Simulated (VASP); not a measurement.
A convergence study with VASP on BaTiO$_{3}$ (cubic perovskite): one setting is varied, all else stays as given below, so the limit is that of these other settings. ε∞ is the independent-particle value.

```xyz
5
Lattice="4.0000 0.0000 0.0000 0.0000 4.0000 0.0000 0.0000 0.0000 4.0000" Properties=species:S:1:pos:R:3 pbc="T T T"
Ba     0.0000     0.0000     0.0000
Ti     2.0000     2.0000     2.0000
O      2.0000     0.0000     2.0000
O      0.0000     2.0000     2.0000
O      2.0000     2.0000     0.0000
```

Method: LDA (Ceperley-Alder, Perdew-Zunger), VASP's LDA PAW potentials (set 64) (plane waves; VASP). The tightest run used: 700 eV cut-off, 4×4×4 Γ-centred mesh, Gaussian smearing of 0.050 eV, potentials Ba_sv Ti_sv O.

Task: The settings run are NBANDS = 21; NBANDS = 22; NBANDS = 24; NBANDS = 28; NBANDS = 36; NBANDS = 52; NBANDS = 84; NBANDS = 148. From which on does the mean ε∞ stay within 0.3  of the tightest run?

Result: From NBANDS = 36 on: it is off by 0.26 there and by no more than 0.3 in any finer run, while NBANDS = 28 is off by 0.98.
```json
[
 {"setting": "NBANDS = 21", "mean ε∞": "2.92", "bands": "21", "difference judged ()": "4.85"},
 {"setting": "NBANDS = 22", "mean ε∞": "3.61", "bands": "22", "difference judged ()": "4.16"},
 {"setting": "NBANDS = 24", "mean ε∞": "5.46", "bands": "24", "difference judged ()": "2.31"},
 {"setting": "NBANDS = 28", "mean ε∞": "6.78", "bands": "28", "difference judged ()": "0.98"},
 {"setting": "NBANDS = 36", "mean ε∞": "7.51", "bands": "36", "difference judged ()": "0.26"},
 {"setting": "NBANDS = 52", "mean ε∞": "7.70", "bands": "52", "difference judged ()": "0.07"},
 {"setting": "NBANDS = 84", "mean ε∞": "7.75", "bands": "84", "difference judged ()": "0.01"},
 {"setting": "NBANDS = 148", "mean ε∞": "7.76", "bands": "148", "difference judged ()": "0.00"}
]
```

The compound is BaTiO3 in the cubic perovskite structure, the ideal cubic form; the compound distorts at low or room temperature. The cell was not relaxed at this level.
